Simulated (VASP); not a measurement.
OSZICAR of a VASP run on LaB₆ (cab6):

### OSZICAR
```
       N       E                     dE             d eps       ncg     rms          rms(c)
DAV:   1     0.245906169104E+03    0.24591E+03   -0.12869E+04  1292   0.250E+03
DAV:   2    -0.639452145758E+01   -0.25230E+03   -0.24104E+03  1620   0.354E+02
DAV:   3    -0.576951819202E+02   -0.51301E+02   -0.43219E+02  1988   0.189E+02
DAV:   4    -0.600893720467E+02   -0.23942E+01   -0.23791E+01  2156   0.466E+01
DAV:   5    -0.601826376097E+02   -0.93266E-01   -0.92259E-01  2000   0.677E+00    0.105E+01
DAV:   6    -0.541919700132E+02    0.59907E+01   -0.15532E+01  1820   0.279E+01    0.507E+00
DAV:   7    -0.537767258451E+02    0.41524E+00   -0.62606E+00  2172   0.168E+01    0.209E+00
DAV:   8    -0.538129632854E+02   -0.36237E-01   -0.24026E+00  2144   0.177E+01    0.142E+00
DAV:   9    -0.537197268973E+02    0.93236E-01   -0.28037E-01  2072   0.469E+00    0.632E-01
DAV:  10    -0.537025639389E+02    0.17163E-01   -0.10206E-01  2132   0.324E+00    0.138E-01
DAV:  11    -0.537035111332E+02   -0.94719E-03   -0.22561E-02  2278   0.144E+00    0.148E-01
DAV:  12    -0.537029995640E+02    0.51157E-03   -0.16126E-03  1924   0.456E-01    0.958E-02
DAV:  13    -0.537026902855E+02    0.30928E-03   -0.20816E-03  2132   0.459E-01    0.120E-02
DAV:  14    -0.537026929028E+02   -0.26173E-05   -0.79883E-05  2124   0.685E-02    0.316E-03
DAV:  15    -0.537026937062E+02   -0.80343E-06   -0.93244E-06  2102   0.303E-02
   1 F= -.42337337E+02 E0= -.42337461E+02  d E =-.423373E+02
```

Problem. Which electronic solver shows in the log?

Solution. It is blocked Davidson (ALGO = Normal, or the opening steps of other solvers). The INCAR had ALGO = Normal.

Problem. Can the final energy be trusted as converged?

Solution. The calculation finished and met its thresholds. It stopped with EDIFF = 1E-6, NELM = 100, NSW = 40 and EDIFFG = -0.02 after 1 ionic step (LDA (Ceperley-Alder, Perdew-Zunger), plane waves, VASP's LDA PAW potentials (set 64)).

The compound is LaB6 in the cab6 structure. This run relaxes it under an external pressure of 30 GPa, so F in the last line of the log is the enthalpy: the energy of the last electronic step plus the pressure–volume term. The electron count is odd and the run is not spin-polarised, which forces a metal.
